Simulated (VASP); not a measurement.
# Ag4B in VASP: single point with PBE

Aim: the single point of Ag4B with PBE.

Everything below comes from runs of VASP 6.6.1. Logs are shortened: lines on timing, memory, paths and dates and some standing lists are left out, and cuts for length are marked.

## 1. The cell of the first run

The cell holds a slab with vacuum, 5 atoms: a = 2.892 Å, b = 2.892 Å, c = 26.827 Å, α = 90.00°, β = 90.00°, γ = 60.00°.

## 2. Single point, PBE

INCAR

```
SYSTEM = Ag4B
PREC = Accurate
ENCUT = 520
EDIFF = 1E-6
ISMEAR = -1
SIGMA = 0.1
LREAL = .FALSE.
LASPH = .TRUE.
NELM = 80
ALGO = Normal
ISIF = 2
LWAVE = .FALSE.
LCHARG = .FALSE.
LDIPOL = .TRUE.
IDIPOL = 3
DIPOL = 0.5 0.5 0.508
GGA = PE
NBANDS = 32
```

KPOINTS

```
Automatic mesh
0
G
  12 12 1
  0 0 0
```

POSCAR

```
Ag4B
1.0
    2.8920667351      0.0000000000      0.0000000000
    1.4460333675      2.5046032620      0.0000000000
    0.0000000000      0.0000000000     26.8272091527
Ag B
4 1
Direct
    0.0000000000      0.0000000000      0.3354802935
    0.3333333333      0.3333333333      0.4235014733
    0.6666666667      0.6666666667      0.5130846674
    0.0000000000      0.0000000000      0.6046463448
    0.3333333333      0.3333333333      0.6637718600
```

Potentials or basis: VASP PAW PBE potentials, release 64 (Ag, B).

Run with:

```console
$ cat potpaw_PBE.64/Ag/POTCAR potpaw_PBE.64/B/POTCAR > POTCAR
$ mpirun -np 1 vasp_std > vasp.out
```

OUTCAR:

```text
SYSTEM = Ag4B
   PREC = Accurate
   ENCUT = 520
   EDIFF = 1E-6
   ISMEAR = -1
   LREAL = .FALSE.
   LASPH = .TRUE.
   NELM = 80
   ISIF = 2
   GGA = PE

 ion  position               nearest neighbor table
   1  0.000  0.000  0.335-   2 2.89   2 2.89   2 2.89
   2  0.333  0.333  0.424-   1 2.89   1 2.89   1 2.89   3 2.93   3 2.93   3 2.93
   3  0.667  0.667  0.513-   2 2.93   2 2.93   2 2.93   4 2.97   4 2.97   4 2.97
   4  0.000  0.000  0.605-   5 2.30   5 2.30   5 2.30   3 2.97   3 2.97   3 2.97
   5  0.333  0.333  0.664-   4 2.30   4 2.30   4 2.30

  LATTYP: Found a hexagonal cell.
 ALAT       =     2.8920667350
 C/A-ratio  =     9.2761376588

  Lattice vectors:

 A1 = (  -1.4460333675,  -2.5046032620,   0.0000000000)
 A2 = (   2.8920667351,   0.0000000000,   0.0000000000)
 A3 = (   0.0000000000,   0.0000000000,  26.8272091527)

Analysis of symmetry for initial positions (statically):
=====================================================================
 Subroutine PRICEL returns:
 Original cell was already a primitive cell.

 Routine SETGRP: Setting up the symmetry group for a
 hexagonal supercell.

 Subroutine GETGRP returns: Found  6 space group operations
 (whereof  6 operations were pure point group operations)
 out of a pool of 24 trial point group operations.

The static configuration has the point symmetry C_3v.

Analysis of symmetry for dynamics (positions and initial velocities):
=====================================================================
 Subroutine PRICEL returns:
 Original cell was already a primitive cell.

 Routine SETGRP: Setting up the symmetry group for a
 hexagonal supercell.

 Subroutine GETGRP returns: Found  6 space group operations
 (whereof  6 operations were pure point group operations)
 out of a pool of 24 trial point group operations.

The dynamic configuration has the point symmetry C_3v.

 Subroutine INISYM returns: Found  6 space group operations
 (whereof  6 operations are pure point group operations),
 and found     1 'primitive' translations

----------------------------------------------------------------------------------------

                                     Primitive cell

  volume of cell :     194.3223

  direct lattice vectors                    reciprocal lattice vectors
     2.892066735  0.000000000  0.000000000     0.345773487 -0.199632416  0.000000000
     1.446033368  2.504603262  0.000000000     0.000000000  0.399264832  0.000000000
     0.000000000  0.000000000 26.827209153     0.000000000  0.000000000  0.037275588

  length of vectors
     2.892066735  2.892066735 26.827209153     0.399264832  0.399264832  0.037275588

  position of ions in fractional coordinates (direct lattice)
     0.000000000  0.000000000  0.335480293
     0.333333333  0.333333333  0.423501473
     0.666666667  0.666666667  0.513084667
     0.000000000  0.000000000  0.604646345
     0.333333333  0.333333333  0.663771860

  ion indices of the primitive-cell ions
   primitive index   ion index
                 1           1
                 2           2
                 3           3
                 4           4
                 5           5

----------------------------------------------------------------------------------------

 KPOINTS: Automatic mesh

Automatic generation of k-mesh.
 Grid dimensions read from file:
 generate k-points for:   12   12    1

 Generating k-lattice:

  Cartesian coordinates                     Fractional coordinates (reciprocal lattice)
     0.028814457 -0.016636035  0.000000000     0.083333333  0.000000000  0.000000000
     0.000000000  0.033272069  0.000000000     0.000000000  0.083333333  0.000000000
     0.000000000  0.000000000  0.037275588     0.000000000  0.000000000  1.000000000

  Length of vectors
     0.033272069  0.033272069  0.037275588

  Shift w.r.t. Gamma in fractional coordinates (k-lattice)
     0.000000000  0.000000000  0.000000000

 Subroutine IBZKPT returns following result:
 ===========================================

 Found     19 irreducible k-points:

 Following reciprocal coordinates:
            Coordinates               Weight
  0.000000  0.000000  0.000000      1.000000
  0.083333  0.000000  0.000000      6.000000
  0.166667 -0.000000  0.000000      6.000000
  0.250000  0.000000  0.000000      6.000000
  0.333333 -0.000000  0.000000      6.000000
  0.416667  0.000000  0.000000      6.000000
[... 11 lines left out ...]
 -0.416667  0.250000  0.000000     12.000000
 -0.333333  0.333333  0.000000      2.000000
   k-points           NKPTS =     19   k-points in BZ     NKDIM =     19   number of bands    NBANDS=     32
   number of dos      NEDOS =    301   number of ions     NIONS =      5
   total plane-waves  NPLWV = 115200
   dimension x,y,z NGX =    24 NGY =   24 NGZ =  200
   dimension x,y,z NGXF=    48 NGYF=   48 NGZF=  400
   ions per type =               4   1
   NGX,Y,Z   is equivalent  to a cutoff of  13.80, 13.80, 12.39 a.u.
   NGXF,Y,Z  is equivalent  to a cutoff of  27.59, 27.59, 24.79 a.u.
 SYSTEM =  Ag4B
   PREC   = accura    normal or accurate (medium, high low for compatibility)
   ISTART =      0    job   : 0-new  1-cont  2-samecut
   ICHARG =      2    charge: 1-file 2-atom 10-const
   ISPIN  =      1    spin polarized calculation?
   LNONCOLLINEAR =      F non collinear calculations
   LSORBIT =      F    spin-orbit coupling
   LASPH  =      T    aspherical Exc in radial PAW
   ENCUT  =  520.0 eV  38.22 Ry    6.18 a.u.   5.38  5.38 49.88*2*pi/ulx,y,z
   NELM   =     80;   NELMIN=  2; NELMDL= -5     # of ELM steps
   EDIFF  = 0.1E-05   stopping-criterion for ELM
   LREAL  =      F    real-space projection
   EDIFFG = 0.1E-04   stopping-criterion for IOM
   NSW    =      0    number of steps for IOM
   IBRION =     -1    ionic relax: 0-MD 1-quasi-New 2-CG
   NFREE  =      0    steps in history (QN), initial steepest desc. (CG)
   ISIF   =      2    stress and relaxation
   ISYM   =      2    0-nonsym 1-usesym 2-fastsym
   POTIM  = 0.5000    time-step for ionic-motion
   TEBEG  =    0.0;   TEEND  =   0.0 temperature during run
   PSTRESS=    0.0 pullay stress
   NELECT =      47.0000    total number of electrons
   NUPDOWN=      -1.0000    fix difference up-down
   EMIN   =  10.00;   EMAX   =-10.00  energy-range for DOS
   EFERMI =   0.00;   METHOD = LEGACY
   ISMEAR =    -1;   SIGMA  =   0.10  broadening in eV -4-tet -1-fermi 0-gaus
   EFERMI_NEDOS =   21; number of points for ismear=-14 and -15
   IALGO  =     38    algorithm
   IMIX   =      4    mixing-type and parameters
     AMIX     =   0.40;   BMIX     =  1.00
     AMIX_MAG =   1.60;   BMIX_MAG =  1.00
  volume/ion in A,a.u.               =      38.86       262.27
  Fermi-wavevector in a.u.,A,eV,Ry     =   1.019999  1.927519 14.155482  1.040399
  Thomas-Fermi vector in A             =   2.153544
   LORBIT       =      0    0 simple, 1 ext, 2 COOP (PROOUT), +10 PAW based schemes
   GGA     = PE    functional components
   LHFCALC =     F    Hartree Fock is set to
   AEXX    =    0.0000 exact exchange contribution
   IVDW    =     0    specifies the selected vdW correction
   LEPSILON=     F    determine dielectric tensor
   LRPA    =     F    only Hartree local field effects (RPA)
 non-spin polarized calculation
  energy-cutoff  :      520.00
  volume of cell :      194.32
 maximum number of plane-waves:      5331
 NGX is ok and might be reduce to    24
   NGX = 11   NGY = 11   NGZ = 99

 dipolmoment           0.000000      0.000000     -0.130175 electrons x Angstroem

 number of electron      46.9999998 magnetization

 dipolmoment           0.000000      0.000000      0.048220 electrons x Angstroem

 Free energy of the ion-electron system (eV)
  ---------------------------------------------------
  ext. energy  EPLUGINS =         0.00000000
  ---------------------------------------------------
  free energy    TOTEN  =       -13.62670484 eV

  energy without entropy =      -13.55679611  energy(sigma->0) =      -13.59175048

 E-fermi :   0.2868     XC(G=0):  -5.5015

 val. band max:        0.2573735661   @ k =   0.4167   0.0833   0.0000
 cond. band min:       0.3798597916   @ k =   0.2500   0.0833   0.0000
 fundamental gap:      0.1224862255
 Fermi energy:         0.2868143556

 k-point     1 :       0.0000    0.0000    0.0000
  band No.  band energies     occupation
      1      -9.4808      2.00000
      2      -6.9634      2.00000
      3      -6.4708      2.00000
      4      -6.0881      2.00000
      5      -5.9082      2.00000
      6      -5.4593      2.00000
[... 24 lines left out ...]
     31       6.1207      0.00000
     32       6.8096      0.00000

 k-point     2 :       0.0833    0.0000    0.0000
  band No.  band energies     occupation
      1      -9.3404      2.00000
      2      -6.7877      2.00000
      3      -6.3774      2.00000
      4      -5.9459      2.00000
      5      -5.7719      2.00000
      6      -5.5335      2.00000
[... 24 lines left out ...]
     31       5.6364      0.00000
     32       6.2766      0.00000

 k-point     3 :       0.1667   -0.0000    0.0000
  band No.  band energies     occupation
      1      -8.9509      2.00000
      2      -6.3469      2.00000
      3      -6.1755      2.00000
      4      -5.7112      2.00000
      5      -5.5955      2.00000
      6      -5.4443      2.00000
[... 24 lines left out ...]
     31       6.1261      0.00000
     32       6.7414      0.00000

 k-point     4 :       0.2500    0.0000    0.0000
  band No.  band energies     occupation
      1      -8.4209      2.00000
      2      -6.2623      2.00000
      3      -5.9454      2.00000
      4      -5.6354      2.00000
      5      -5.4242      2.00000
      6      -5.3698      2.00000
[... 479 lines left out ...]
     31       7.5111      0.00000
     32       7.9299      0.00000

 k-point    18 :      -0.4167    0.2500    0.0000
  band No.  band energies     occupation
      1      -7.2937      2.00000
      2      -6.0504      2.00000
      3      -5.7204      2.00000
      4      -5.5550      2.00000
      5      -5.3776      2.00000
      6      -5.2232      2.00000
[... 24 lines left out ...]
     31       6.6411      0.00000
     32       7.2965      0.00000

 k-point    19 :      -0.3333    0.3333    0.0000
  band No.  band energies     occupation
      1      -7.1908      2.00000
      2      -6.0512      2.00000
      3      -5.5811      2.00000
      4      -5.4944      2.00000
      5      -5.4687      2.00000
      6      -5.1500      2.00000
[... 24 lines left out ...]
     31       6.2980      0.00000
     32       6.7098      0.00000

------------------------ aborting loop because EDIFF is reached ----------------------------------------

 vacuum level on the upper side and lower side of the slab       (xc-potential included)         0.417        -0.749

  FORCE on cell =-STRESS in cart. coord.  units (eV):
  Direction    XX          YY          ZZ          XY          YZ          ZX
  --------------------------------------------------------------------------------------
  -------------------------------------------------------------------------------------
  Total        0.5573372      0.5573372      0.2599440     -0.0000000      0.0000000      0.0000000
  in kB        4.5952152      4.5952152      2.1432246     -0.0000000      0.0000000      0.0000000
  external PRESSURE =       3.7778850 kB  Pullay stress =       0.0000000 kB

 VOLUME and BASIS-vectors are now :
 -----------------------------------------------------------------------------
  energy-cutoff  :      520.00
  volume of cell :      194.32
      direct lattice vectors                 reciprocal lattice vectors
     2.892066735  0.000000000  0.000000000     0.345773487 -0.199632416  0.000000000
     1.446033368  2.504603262  0.000000000     0.000000000  0.399264832  0.000000000
     0.000000000  0.000000000 26.827209153     0.000000000  0.000000000  0.037275588

 POSITION                                       TOTAL-FORCE (eV/Angst)
 -----------------------------------------------------------------------------------
      0.00000      0.00000      9.00000        -0.000000     -0.000000     -0.134862
      1.44603      0.83487     11.36136        -0.000000      0.000000      0.150894
      2.89207      1.66974     13.76463         0.000000      0.000000     -0.014890
      0.00000      0.00000     16.22097        -0.000000     -0.000000     -0.012577
      1.44603      0.83487     17.80715         0.000000     -0.000000      0.011436
 -----------------------------------------------------------------------------------
    total drift:                                0.000000      0.000000      0.000369

  FREE ENERGIE OF THE ION-ELECTRON SYSTEM (eV)
  ---------------------------------------------------
  free  energy   TOTEN  =       -13.6267048377 eV

  energy  without entropy=      -13.5567961130  energy(sigma->0) =      -13.59175048

 vacuum level on the upper side and lower side of the slab         5.762         4.582
```

Run time: 1.7 min. Hardware: 1 thread of Intel Xeon 6975P-C (Granite Rapids), shared host; peak memory 0.37 GiB.

Results:

- Free energy: -13.6267 eV
- Largest force: 0.151 eV/Å
- Band gap on the k mesh: zero (an odd number of electrons rules out a gap without spin polarisation)

Forces on the atoms (eV/Å):
```
Ag   0.000  0.000 -0.135
Ag   0.000  0.000  0.151
Ag   0.000  0.000 -0.015
Ag   0.000  0.000 -0.013
B    0.000  0.000  0.011
```
